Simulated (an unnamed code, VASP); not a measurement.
# Cross-check of CsPbCl3 between VASP and the unnamed code, part 2 of 2

Aim: how closely do two programs agree when they are given the same cell, functional and k mesh? The cell is generated by rule, not measured, and may not be a known phase. The cell is taken from a series of runs on this material, whose earlier steps may have relaxed, scaled, displaced or heated it; both programs get it as it stands.

VASP 6.6.1 and the unnamed code.

So far: Set-up; VASP: relaxation of cell and atoms, LDA, pair 1.

## (3) the unnamed code: relaxation of cell and atoms, LDA, pair 1

Level of this step: the unnamed code beside VASP: Kohn-Sham DFT, plane waves, LDA (unnamed code).

The unnamed code runs on its PAW soft_1 files.

The same cell, functional (in two slightly different forms) and mesh now go to the unnamed code, which takes its cutoff from its data sets.

The input, input.yaml:

```yaml
crystal:
  lattice:
    - [-3.7977900717, 3.7977900717, 5.626194867]
    - [3.7977900717, -3.7977900717, 5.626194867]
    - [3.7977900717, 3.7977900717, -5.626194867]
  atoms:
    - { symbol: Cs, position: [0.75, 0.25, 0.5] }
    - { symbol: Cs, position: [0.25, 0.75, 0.5] }
    - { symbol: Pb, position: [0.0, 0.0, 0.0] }
    - { symbol: Pb, position: [0.5, 0.5, 0.0] }
    - { symbol: Cl, position: [0.6786405426, 0.1786405426, 0.8572810851] }
    - { symbol: Cl, position: [0.3213594574, 0.8213594574, 0.1427189149] }
    - { symbol: Cl, position: [0.75, 0.75, 0.0] }
    - { symbol: Cl, position: [0.25, 0.25, 0.0] }
    - { symbol: Cl, position: [0.1786405426, 0.3213594574, 0.5] }
    - { symbol: Cl, position: [0.8213594574, 0.6786405426, 0.5] }
kpoints:
  mp_grid: { grid: [8, 8, 8] }
hamiltonian:
  xc: lda
  pseudopotentials: { kind: paw, paw: { folder: soft_1 }, xc_functional: pbe }
scf:
  occupations: { method: fixed }
output:
  forces: true
  stress: true
  eigenvalues: true
relax:
  adjacent_minimum: "off"
  f_tol: 0.001
  max_steps: 60
  cell: { stress_tol: 0.01 }
```

Started as:

```console
$ dft run input.yaml --threads 4 --pin off --max-ram 16384MiB --backend cpu --events-out ev --progress --plain --runs-dir out
```

Numbers of over 12 decimals in the logs are rounded to 6 here.

Log:

```text
Engine: dft, x86_64-unknown-linux-gnu
Pseudopotentials: kind: paw
Pseudopotential: Cs, paw, valence charge 9, recommended cutoff 420 eV (normal), soft_1/Cs.paw
Pseudopotential: Pb, paw, valence charge 14, recommended cutoff 420 eV (normal), soft_1/Pb.paw
Pseudopotential: Cl, paw, valence charge 7, recommended cutoff 420 eV (normal), soft_1/Cl.paw
Functional definition: SPW92
  exchange = slater_x
  correlation = pw_c
Crystal: 10 atoms, lattice volume = 324.591 Å³
Basis set: ecut = 420 eV, 6291 PW (Γ)
Bands: 54, of which v1, the nominal top of the filled ones, is band 44 counted from 1 (43 counted from 0)
Symmetry: 16 space group operations
Space group: I4/mcm (ITA 140), of the structure as read, at distance tolerance 6.9e-5 Å
k-points: 59 of 512
Non-local potential: Cs, projectors of the file, l = 0: 3, l = 1: 2, l = 2: 2, l = 3: 2
Non-local potential: Pb, projectors of the file, l = 0: 2, l = 1: 2, l = 2: 2, l = 3: 1
Non-local potential: Cl, projectors of the file, l = 0: 2, l = 1: 2, l = 2: 1
PAW form: soft (Blöchl's): semilocal exchange-correlation on the pseudo side does not see the compensation charge
PAW frozen core: Cs, regenerated for the run's functional, and the local potential with it (the file was generated under x = pbe(κ = 0.804, μ = 0.219515), c = pbe(β = 0.066725))
PAW frozen core: Pb, regenerated for the run's functional, and the local potential with it (the file was generated under x = pbe(κ = 0.804, μ = 0.219515), c = pbe(β = 0.066725))
PAW frozen core: Cl, regenerated for the run's functional, and the local potential with it (the file was generated under x = pbe(κ = 0.804, μ = 0.219515), c = pbe(β = 0.066725))
PAW one-centre angular grid: Cs, 194 points (default); XC on 64 Gauss nodes
PAW one-centre angular grid: Pb, 590 points (default); XC on 64 Gauss nodes
PAW one-centre angular grid: Cl, 110 points (default); XC on 64 Gauss nodes
Initial density: superposition of atomic densities (chi_scale 0.1, normalization cell, long waves kept (reshape's long-wave potential 0.00 eV rms))
Initial wavefunctions: pseudopotential atomic-orbital guess
Functional: x = slater, c = lda
SCF iter   1: F=—  HF=-40500.227733 eV  |F-HF|=—  |Δ(HF+E_count)|=         —  Δρ=2.58e-2  dr2=5.32e0  ethr=3.10e-3  ⟨swp⟩=5.9  Hψ=12053  notcnv=0  defer=386
preconditioner: auto → Resta (q_TF=auto, 2.195 Å⁻¹)  ε∞=3.2  [insulator: Δε(μ)=1.622 eV  Ē_g=12.846 eV  n_scr=58 (ndim 8)  ℏωp=18.9 eV  f_vac=0.007  ε∞_Penn≈3.2]
SCF iter   2: F=—  HF=-40498.408489 eV  |F-HF|=—  |Δ(HF+E_count)|=    1.82e0  Δρ=1.17e-2  dr2=1.56e0  ethr=3.10e-3  ⟨swp⟩=3.6  Hψ=5928  notcnv=0  defer=416
SCF iter   3: F=—  HF=-40497.637679 eV  |F-HF|=—  |Δ(HF+E_count)|=   7.71e-1  Δρ=3.50e-3  dr2=1.07e-1  ethr=1.78e-3  ⟨swp⟩=4.1  Hψ=6300  notcnv=0  defer=457
SCF iter   4: F=—  HF=-40497.590374 eV  |F-HF|=—  |Δ(HF+E_count)|=   4.73e-2  Δρ=1.20e-3  dr2=6.71e-3  ethr=1.21e-4  ⟨swp⟩=3.3  Hψ=5533  notcnv=0  defer=463
SCF iter   5: F=—  HF=-40497.589641 eV  |F-HF|=—  |Δ(HF+E_count)|=   7.33e-4  Δρ=2.00e-4  dr2=1.61e-4  ethr=7.63e-6  ⟨swp⟩=3.6  Hψ=4740  notcnv=0  defer=471
SCF iter   6: F=—  HF=-40497.589712 eV  |F-HF|=—  |Δ(HF+E_count)|=   7.06e-5  Δρ=4.58e-5  dr2=1.13e-5  ethr=1.83e-7  ⟨swp⟩=2.1  Hψ=5378  notcnv=0  defer=470
SCF iter   7: F=—  HF=-40497.589508 eV  |F-HF|=—  |Δ(HF+E_count)|=   2.04e-4  Δρ=2.03e-5  dr2=1.93e-6  ethr=1.28e-8  ⟨swp⟩=2.0  Hψ=5048  notcnv=0  defer=445
SCF iter   8: F=—  HF=-40497.589508 eV  |F-HF|=—  |Δ(HF+E_count)|=   9.94e-8  Δρ=4.46e-6  dr2=1.07e-7  ethr=2.19e-9  ⟨swp⟩=2.0  Hψ=4354  notcnv=0  defer=445
SCF iter   9: F=-40497.589508 eV  HF=-40497.589508 eV  |F-HF|=3.64e-11  |Δ(HF+E_count)|=   1.39e-8  Δρ=9.58e-7  dr2=4.89e-9  ethr=1.14e-10  ⟨swp⟩=19.3  Hψ=21174  notcnv=0
SCF 1 converged in 9 iterations: F = -40497.589508 eV  dr2 = 4.89e-9
  greatest PAW one-centre occupation: 0.983 electrons in one spin orbital (limit 2), on the Pb atom at site 3 (counted from 0), in its partial waves of l = 2
relax step   1: F+E_penalty+E_count = -40497.58950761 eV  Δ(F+E_penalty+E_count) = +0.000e0 eV  max|allowed force component| = 4.427e-4 eV/Å  Δτ_max = 0.0000 Å  P = -0.002 GPa  Ω = 324.591 Å³  (9 SCF iters, dr2 threshold 1.00e-7 eV, accepted)
Initial density: handed on by an earlier stage of this run
Initial wavefunctions: pseudopotential atomic-orbital guess (no wavefunctions were taken with the density)
iter 1 solved again at ethr=8.97e-8 eV; its pass at ethr=3.10e-3 eV (dr2=7.89e-5 eV) is discarded
SCF iter   1: F=—  HF=-40497.589712 eV  |F-HF|=—  |Δ(HF+E_count)|=         —  Δρ=1.15e-6  dr2=5.70e-9  ethr=8.97e-8  ⟨swp⟩=4.1  Hψ=22256  notcnv=0  defer=472
eigensolver tolerance schedule: the retry pair's looser diagonalisation over-reported the residual by 13844.48 of it (diagonalisation noise at 0.67 of the residual, at the tolerance the schedule requests for it); recorded, not acted on — ethr = c·dr2/N_el stays at c = 1.0e-1
preconditioner: auto → Resta (q_TF=auto, 2.195 Å⁻¹)  ε∞=3.1  [insulator: Δε(μ)=1.858 eV  Ē_g=13.101 eV  n_scr=58 (ndim 8)  ℏωp=18.9 eV  f_vac=0.047  ε∞_Penn≈3.1]
SCF iter   2: F=—  HF=-40497.589508 eV  |F-HF|=—  |Δ(HF+E_count)|=   2.04e-4  Δρ=5.50e-7  dr2=2.29e-9  ethr=6.48e-12  ⟨swp⟩=3.8  Hψ=7685  notcnv=0  defer=466
SCF iter   3: F=—  HF=-40497.589508 eV  |F-HF|=—  |Δ(HF+E_count)|=  2.11e-10  Δρ=2.82e-7  dr2=7.73e-10  ethr=2.60e-12  ⟨swp⟩=2.3  Hψ=4673  notcnv=0  defer=466
SCF iter   4: F=—  HF=-40497.589508 eV  |F-HF|=—  |Δ(HF+E_count)|=  2.18e-10  Δρ=1.05e-7  dr2=4.56e-11  ethr=1.00e-12  ⟨swp⟩=2.6  Hψ=5131  notcnv=0  defer=466
SCF iter   5: F=—  HF=-40497.589508 eV  |F-HF|=—  |Δ(HF+E_count)|=    0.00e0  Δρ=5.61e-8  dr2=9.05e-12  ethr=1.00e-12  ⟨swp⟩=1.0  Hψ=2913  notcnv=0  defer=466
SCF iter   6: F=-40497.589508 eV  HF=-40497.589508 eV  |F-HF|=7.28e-12  |Δ(HF+E_count)|=    0.00e0  Δρ=1.19e-8  dr2=3.95e-13  ethr=1.00e-12  ⟨swp⟩=20.6  Hψ=25676  notcnv=0
SCF 2 converged in 6 iterations: F = -40497.589508 eV  dr2 = 3.95e-13
  greatest PAW one-centre occupation: 0.983 electrons in one spin orbital (limit 2), on the Pb atom at site 2 (counted from 0), in its partial waves of l = 2
relax step   2: F+E_penalty+E_count = -40497.58950762 eV  Δ(F+E_penalty+E_count) = -6.621e-10 eV  max|allowed force component| = 4.445e-4 eV/Å  Δτ_max = 0.0000 Å  P = -0.002 GPa  Ω = 324.591 Å³  stress off target by 2.86e-3 GPa  SCF on the basis re-selected at this cell (its energy is not comparable with the rows above)  (6 SCF iters)
basis re-selected at this cell: Δ(F+E_penalty+E_count) = -6.621e-10 eV, ΔP = -0.000 GPa vs the last step (what re-selecting the basis moved, of the pressure what is left beyond the Pulay correction that the steps carried, after the strain that the cell walked since its last selection, with what the two solves' SCF thresholds leave and, on support functions, any second-order correction that the steps lacked; it is no  [...]
SCF converged after 6 iterations
Free energy (F): -40497.589508 eV
Harris-Foulkes:  -40497.589508 eV  (|F-HF|=7.28e-12)
Internal energy: -40497.589508 eV  (E = F + TS)
E sigma→0 (E₀):  -40497.589508 eV
Fermi energy:    4.326999 eV
--- Per-component energies (eV) ---
  E_band       = -427.909180
  E_kinetic    = 1790.585434
  E_local      = -4881.485105  (includes V_loc(G=0)·N_el)
  E_nonlocal   = 866.408147
  E_hartree    = 1813.140651
  E_xc         = -1406.628629
  E_vxc        = -1254.380440  (∫ρ·V_xc dr)
  E_paw        = -33715.195925  (= ΣΔE_a)
  E_vpaw       = -575.319227  (= ΣTr[D̂ρ^β])
  E_aug_tail   = 0.000674  (compensation charges beyond the density's cutoff)
  E_ewald      = -4965.943577
  E_core_change = 1.528823  (= ΣΔE_core)
  E_smearing   = -0.000000  (= −TS)
  E_closure    = -0.000000  (closes the sum)
  Σ components = -40497.589508   (vs F -40497.589508, Δ=0.00e0)
--- Forces (eV/Å), atoms counted from 1 ---
  atom   1  Cs    -0.00000000     0.00000000     0.00000000
  atom   2  Cs    -0.00000000    -0.00000000     0.00000000
  atom   3  Pb     0.00000000     0.00000000     0.00000000
  atom   4  Pb     0.00000000    -0.00000000     0.00000000
  atom   5  Cl    -0.00044447    -0.00044447     0.00000000
  atom   6  Cl     0.00044447     0.00044447     0.00000000
  atom   7  Cl     0.00000000     0.00000000     0.00000000
  atom   8  Cl     0.00000000     0.00000000     0.00000000
  atom   9  Cl     0.00044447    -0.00044447     0.00000000
  atom  10  Cl    -0.00044447     0.00044447     0.00000000
  max |Σ_I F_I| component: 6.51e-19 eV/Å
--- Stress (GPa, compression-positive) ---
       -0.001732      -0.000000       0.000000
       -0.000000      -0.001732       0.000000
        0.000000      -0.000000      -0.002858
  P = ⅓ Tr σ = -0.0021 GPa (-0.021 kbar)
--- Band table (eV; the first three rows and the last of 59) ---
  k-point 0: bands = [... 40 lower, 2.0864, 2.1403, 2.1403, 4.3270, 6.1852, 6.5608, 6.5608, 7.8721, ... 6 higher]
  k-point 1: bands = [... 40 lower, 2.0816, 2.1513, 2.2717, 4.0968, 6.2582, 6.5960, 7.0007, 8.0595, ... 6 higher]
  k-point 2: bands = [... 40 lower, 2.0817, 2.1685, 2.3583, 3.7661, 6.4336, 6.7084, 7.8756, 8.3892, ... 6 higher]
  k-point 58: bands = [... 40 lower, 2.0748, 2.0788, 2.9048, 3.5771, 6.9572, 6.9572, 7.1697, 8.9077, ... 6 higher]
--- Relaxed structure (1 steps of the walk, 1 accepted, 1 SCFs on fresh bases) ---
  F+E_penalty+E_count = -40497.58950762 eV   max|allowed force component| = 4.445e-4 eV/Å   (the final SCF, on the basis selected at the relaxed cell)
  cell:  # Å, volume = 324.5911 Å³
    - [-3.7977900717, 3.7977900717, 5.626194867]
    - [3.7977900717, -3.7977900717, 5.626194867]
    - [3.7977900717, 3.7977900717, -5.626194867]
  atoms:
    - { symbol: Cs, position: [0.75, 0.250000, 0.500000] }
    - { symbol: Cs, position: [0.250000, 0.75, 0.500000] }
    - { symbol: Pb, position: [0.0, 0.0, 0.0] }
    - { symbol: Pb, position: [0.5, 0.5, 0.0] }
    - { symbol: Cl, position: [0.678641, 0.178641, 0.857281] }
    - { symbol: Cl, position: [0.321359457425, 0.821359457425, 0.142719] }
    - { symbol: Cl, position: [0.75, 0.75, 0.0] }
    - { symbol: Cl, position: [0.25, 0.25, 0.0] }
    - { symbol: Cl, position: [0.178640542575, 0.321359457425, 0.5] }
    - { symbol: Cl, position: [0.821359, 0.678641, 0.5] }
```

The job ended after 41 s (4 threads of Intel Xeon Platinum 8259CL at 2.50GHz (Skylake/Cascade Lake), shared host; peak memory 1.2 GiB).

In the SCF lines HF is the Harris–Foulkes energy and dr2 the Hartree energy of the density residual, in eV; the loop may stop once dr2 is under the threshold and the program's other checks hold. Hψ counts applications of the Hamiltonian.

## (4) Side by side

Known differences besides the potentials themselves: the two LDA forms differ slightly; fixed occupations in the unnamed code, narrow Gaussian smearing in VASP; the cutoff is 420 eV in the unnamed code and 500 eV in VASP; VASP's log shows a relativistic correction to its local exchange, the unnamed code's none; the unnamed code adds a Pulay correction to the stress that steers its cell, VASP none. Total energies have different zeros and are not compared.

The two programs side by side:

| quantity | unnamed code | VASP | difference |
| --- | --- | --- | --- |
| volume (Å³) | 324.59 | 324.75 | -0.05 % |
| edge a after relaxation, in the typed setting (Å) | 7.778 | 7.780 | -0.02 % |

## (5) VASP: relaxation of cell and atoms, LDA, pair 2

The relaxed volume is the usual yardstick between codes: in a stiff, nearly cubic crystal its relative difference is about their pressure difference at one cell divided by the bulk modulus.

The input, INCAR:

```
SYSTEM = CsPbCl3
PREC = Accurate
ENCUT = 500
EDIFF = 1E-07
NELM = 120
ISMEAR = 0
SIGMA = 0.01
LREAL = .FALSE.
ALGO = Normal
GGA = CA
NBANDS = 54
LORBIT = 11
LWAVE = .FALSE.
LCHARG = .FALSE.
ISIF = 3
IBRION = 2
NSW = 80
EDIFFG = -0.005
LASPH = .TRUE.
GGA_COMPAT = .FALSE.
NELMIN = 4
EFERMI = MIDGAP
KPAR = 2
```

The input, POSCAR:

```
CsPbCl3
1.0
    7.5917340000      0.0000000000      0.0000000000
    0.0000000000      7.5917340000      0.0000000000
    0.0000000000      0.0000000000      5.6317760000
Cs Pb Cl
2 2 6
Direct
    0.5000000000      0.0000000000      0.0000000000
    0.0000000000      0.5000000000      0.0000000000
    0.0000000000      0.0000000000      0.5000000000
    0.5000000000      0.5000000000      0.5000000000
    0.1786410061      0.6786410061      0.5000000000
    0.8213591256      0.3213591256      0.5000000000
    0.3213591256      0.1786410061      0.5000000000
    0.6786410061      0.8213591256      0.5000000000
    0.0000000000      0.0000000000      0.0000000000
    0.5000000000      0.5000000000      0.0000000000
```

The input, KPOINTS:

```
Automatic mesh
0
Gamma
6 6 8
0 0 0
```

Potentials, in the order of the species: Cs_sv, Pb_d and Cl (LDA family, release 64).

Started as:

```console
$ mpirun -np 2 vasp_std
```

Log:

```text
[... set-up lines as in an earlier step ...]
 entering main loop
       N       E                     dE             d eps       ncg     rms          rms(c)
DAV:   1     0.860217526177E+03    0.86022E+03   -0.37371E+04  5400   0.145E+03
DAV:   2     0.958609780314E+02   -0.76436E+03   -0.73049E+03  6160   0.354E+02
DAV:   3    -0.345645953016E+02   -0.13043E+03   -0.12917E+03  7052   0.165E+02
DAV:   4    -0.404477378802E+02   -0.58831E+01   -0.58597E+01  6896   0.415E+01
[...]
DAV:  12    -0.390882454822E+02   -0.11284E-05   -0.98499E-06  8284   0.207E-02    0.715E-03
DAV:  13    -0.390882460597E+02   -0.57752E-06   -0.23635E-06  8198   0.936E-03    0.223E-03
DAV:  14    -0.390882461041E+02   -0.44451E-07   -0.18293E-07  4696   0.232E-03
   1 F= -.39088246E+02 E0= -.39088246E+02  d E =-.390882E+02
[...]
N       E                     dE             d eps       ncg     rms          rms(c)
DAV:   1    -0.390886718640E+02   -0.42580E-03   -0.10919E-02  7584   0.794E-01    0.115E-01
DAV:   2    -0.390883279771E+02    0.34389E-03   -0.79067E-04  7450   0.200E-01    0.371E-02
DAV:   3    -0.390882753385E+02    0.52639E-04   -0.18584E-04  7318   0.101E-01    0.169E-02
DAV:   4    -0.390882731796E+02    0.21589E-05   -0.98684E-06  8458   0.201E-02    0.785E-03
DAV:   5    -0.390882727446E+02    0.43499E-06   -0.14108E-06  7596   0.751E-03    0.256E-03
DAV:   6    -0.390882727197E+02    0.24917E-07   -0.92225E-08  3692   0.202E-03
   2 F= -.39088273E+02 E0= -.39088273E+02  d E =-.266155E-04
 trial-energy change:   -0.000027  1 .order   -0.000024   -0.000042   -0.000006
 step:   1.1182(harm=  1.1787)  dis= 0.00007  next Energy=   -39.088273 (dE=-0.270E-04)
 reached required accuracy - stopping structural energy minimisation
```

From OUTCAR (step 5):

```text
  Total        0.0059078      0.0059078      0.0093033      0.0000000     -0.0000000      0.0000000
  in kB        0.0291395      0.0291395      0.0458872      0.0000000     -0.0000000      0.0000000
  external PRESSURE =       0.0347221 kB  Pullay stress =       0.0000000 kB

 POSITION                                       TOTAL-FORCE (eV/Angst)
 -----------------------------------------------------------------------------------
      3.79667      0.00000     -0.00000         0.000000     -0.000000      0.000000
      0.00000      3.79667      0.00000         0.000000     -0.000000     -0.000000
     -0.00000      0.00000      2.81682         0.000000     -0.000000      0.000000
      3.79667      3.79667      2.81682         0.000000     -0.000000      0.000000
      1.35654      5.15321      2.81682         0.001542      0.001542     -0.000000
      6.23679      2.44013      2.81682        -0.001542     -0.001542      0.000000
      2.44013      1.35654      2.81682        -0.001542      0.001542      0.000000
      5.15321      6.23679      2.81682         0.001542     -0.001542     -0.000000
      0.00000      0.00000      0.00000         0.000000     -0.000000      0.000000
      3.79667      3.79667     -0.00000         0.000000     -0.000000      0.000000
 -----------------------------------------------------------------------------------
    total drift:                               -0.001810     -0.001810      0.000000

  FREE ENERGIE OF THE ION-ELECTRON SYSTEM (eV)
  ---------------------------------------------------
  free  energy   TOTEN  =       -39.0882727197 eV

  energy  without entropy=      -39.0882727197  energy(sigma->0) =      -39.08827272

[... 1 part as in an earlier step ...]

[... 3 further parts left out ...]
[key lines of the parts left out:]
E-fermi :   2.8084
```

## (6) the unnamed code: relaxation of cell and atoms, LDA, pair 2

The same cell, functional (in two slightly different forms) and mesh now go to the unnamed code, which takes its cutoff from its data sets.

The cell is taken from a series of runs on this material, whose earlier steps may have relaxed, scaled, displaced or heated it; both programs get it as it stands.

input.yaml, the sections that differ from step 3:

```yaml
crystal:
  lattice:
    - [7.5917342945, 0.0, 0.0]
    - [0.0, 7.5917342945, 0.0]
    - [0.0, 0.0, 5.6317758564]
  atoms:
    - { symbol: Cs, position: [0.5, 0.0, 0.0] }
    - { symbol: Cs, position: [0.0, 0.5, 0.0] }
    - { symbol: Pb, position: [0.0, 0.0, 0.5] }
    - { symbol: Pb, position: [0.5, 0.5, 0.5] }
    - { symbol: Cl, position: [0.1786409521, 0.6786409521, 0.5] }
    - { symbol: Cl, position: [0.8213590479, 0.3213590479, 0.5] }
    - { symbol: Cl, position: [0.3213590479, 0.1786409521, 0.5] }
    - { symbol: Cl, position: [0.6786409521, 0.8213590479, 0.5] }
    - { symbol: Cl, position: [0.0, 0.0, 0.0] }
    - { symbol: Cl, position: [0.5, 0.5, 0.0] }
kpoints:
  mp_grid: { grid: [6, 6, 8] }
# hamiltonian, scf, output, relax: as in step 3
```

Started as:

```console
$ dft run input.yaml --threads 4 --pin off --max-ram 16384MiB --backend cpu --events-out ev --progress --plain --runs-dir out
```

Log:

```text
[...]
Crystal: 10 atoms, lattice volume = 324.584 Å³
Basis set: ecut = 420 eV, 6307 PW (Γ)
Bands: 54, of which v1, the nominal top of the filled ones, is band 44 counted from 1 (43 counted from 0)
Symmetry: 16 space group operations
[...]
k-points: 50 of 288
[...]
- { symbol: Cs, position: [0, 0.500000, 0.0] }
    - { symbol: Pb, position: [0, 0, 0.500000] }
    - { symbol: Pb, position: [0.500000, 0.500000, 0.500000] }
    - { symbol: Cl, position: [0.178647, 0.678647, 0.500000] }
    - { symbol: Cl, position: [0.821353, 0.321353, 0.500000] }
    - { symbol: Cl, position: [0.321353, 0.178647, 0.500000] }
    - { symbol: Cl, position: [0.678647, 0.821353, 0.500000] }
    - { symbol: Cl, position: [0, 0, 0.0] }
    - { symbol: Cl, position: [0.500000, 0.500000, 0.0] }
[key lines of the parts left out:]
SCF converged after 5 iterations
Free energy (F): -40497.584322 eV
Fermi energy:    4.327464 eV
P = ⅓ Tr σ = 0.0004 GPa (0.004 kbar)
```

It took 44 s on 4 threads of Intel Xeon Platinum 8259CL at 2.50GHz (Skylake/Cascade Lake), shared host; peak memory 1.2 GiB.

## (7) Side by side

Both answers:

| quantity | unnamed code | VASP | difference |
| --- | --- | --- | --- |
| volume (Å³) | 324.64 | 324.83 | -0.06 % |
| edge a after relaxation, in the typed setting (Å) | 7.593 | 7.593 | -0.01 % |
| edge c after relaxation, in the typed setting (Å) | 5.631 | 5.634 | -0.04 % |

## (8) Summary of results

```yaml
difference_in_volume_relaxation_of_cell_and_atoms_lda_pair_1: -0.049 %
difference_in_volume_relaxation_of_cell_and_atoms_lda_pair_2: -0.059 %
```

What this shows: The difference in volume is -0.059 % (relaxation of cell and atoms, LDA, pair 2), within the 1.2 % picked in this series as the mark of a large difference, as far as the stopping tolerances let one tell. 2 further pairs of this series are not shown here. Such differences can come from data sets, numerical settings and the points named under the comparisons, not from the functional's error against experiment.

[Lines on the potential files, build, host, timing and source positions are cut from VASP's logs without a mark.]

[Logs are printed without paths, hosts, clocks, repeated set-up lines and the standing remarks that a program may print on its own settings, such as how far it seeks lower states.]

[Hosts, paths, dates, database ids (printed as entryN), source tags and the programs' standing remarks are cut or masked in the printed files.]

[VASP runs that did not converge can be left out without a line of their own.]
